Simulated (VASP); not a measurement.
Data:

```
CELL_PARAMETERS angstrom
      1.92270    -3.33021     0.00000
      1.92270     3.33021     0.00000
      0.00000     0.00000     6.26280
ATOMIC_POSITIONS crystal
  Zr 0.00000 0.00000 0.00000
  Se 0.33333 0.66667 0.25500
  Se 0.66667 0.33333 0.74500
```

Computed with PBE GGA, VASP's PBE PAW potentials (set 64) (plane waves; VASP 6.6.1). Settings: 400 eV cut-off, 5×5×3 Γ-centred mesh, Gaussian smearing of 0.050 eV, potentials Zr_sv Se.

Q: Give the stress tensor in GPa (positive for a compressed cell).

A: 
```
-2.12   0.00   0.00
 0.00  -2.12   0.00
 0.00   0.00  -1.37
```
The pressure is its mean diagonal, -1.87 GPa.

The compound is ZrSe2 in the 1T layered structure. The cell was not relaxed at this level.
